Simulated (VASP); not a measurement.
A convergence study with VASP on NaF (rock salt): a few settings are varied, all else stays as given below, so the limit is that of these other settings.

```
CELL_PARAMETERS angstrom
      0.00000     2.31500     2.31500
      2.31500     0.00000     2.31500
      2.31500     2.31500     0.00000
ATOMIC_POSITIONS crystal
  Na 0.00000 0.00000 0.00000
  F  0.50000 0.50000 0.50000
```

The numbers are results of HSE06 screened hybrid, VASP's PBE PAW potentials (set 64) (plane waves; VASP), not measurements. The last row used: 520 eV cut-off, 4×4×4 Γ-centred mesh, Gaussian smearing of 0.050 eV, potentials Na_pv F.

Gaps are read on the run's mesh, which can miss a band edge.

| setting | E (eV/atom) | pressure (GPa) | gap on the mesh (eV) | electronic steps |
|---|---|---|---|---|
| ENCUT = 300, PRECFOCK = Fast | -5.3297 | -47.87 | 8.626 | 19 |
| ENCUT = 400, PRECFOCK = Fast | -5.1794 | -6.69 | 8.511 | 20 |
| ENCUT = 300, PRECFOCK = Normal | -5.3323 | -47.75 | 8.627 | 19 |
| ENCUT = 400, PRECFOCK = Normal | -5.1837 | -6.50 | 8.511 | 20 |
| ENCUT = 520, PRECFOCK = Normal | ___ | 0.37 | 8.492 | 20 |
| ENCUT = 300, PRECFOCK = Accurate | ___ | ___ | 8.627 | 19 |
| ENCUT = 400, PRECFOCK = Accurate | -5.1837 | -6.50 | 8.511 | 20 |
| ENCUT = 520, PRECFOCK = Accurate | -5.1652 | 0.37 | 8.492 | 20 |

Task: Complete the blanks.

Result: 
- ENCUT = 520, PRECFOCK = Normal, E (eV/atom): -5.1653
- ENCUT = 300, PRECFOCK = Accurate, E (eV/atom): -5.3330
- ENCUT = 300, PRECFOCK = Accurate, pressure (GPa): -47.72

Left out are rungs that failed or repeat a setting and relaxations that didn't move; long series are thinned to 24 rows.

The compound is NaF in the rock salt structure. The cell was not relaxed at this level.
